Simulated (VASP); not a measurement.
Data:

```xyz
5
Lattice="3.9700 0.0000 0.0000 0.0000 3.9700 0.0000 0.0000 0.0000 3.9700" Properties=species:S:1:pos:R:3 pbc="T T T"
Ti     1.9850     1.9850     1.9850
Pb     0.0000     0.0000     0.0000
O      1.9850     0.0000     1.9850
O      0.0000     1.9850     1.9850
O      1.9850     1.9850     0.0000
```

The numbers are results of PBEsol GGA, VASP's PBE PAW potentials (set 64) (plane waves; VASP 6.6.1), not measurements. Numerical set-up: 400 eV cut-off, 4×4×4 Γ-centred mesh, Fermi-Dirac smearing of 0.010 eV, potentials Ti_sv Pb_d O.

At this cut-off the stress carries a Pulay error, which pulls relaxed volumes low.

Give the stress tensor in GPa (positive for a compressed cell).

```
-11.47    0.00    0.00
  0.00  -11.47    0.00
  0.00    0.00  -11.47
```
The pressure is its mean diagonal, -11.47 GPa.

The structure is a typed PbTiO3 crystal (Pm-3m). The cell was not relaxed at this level.
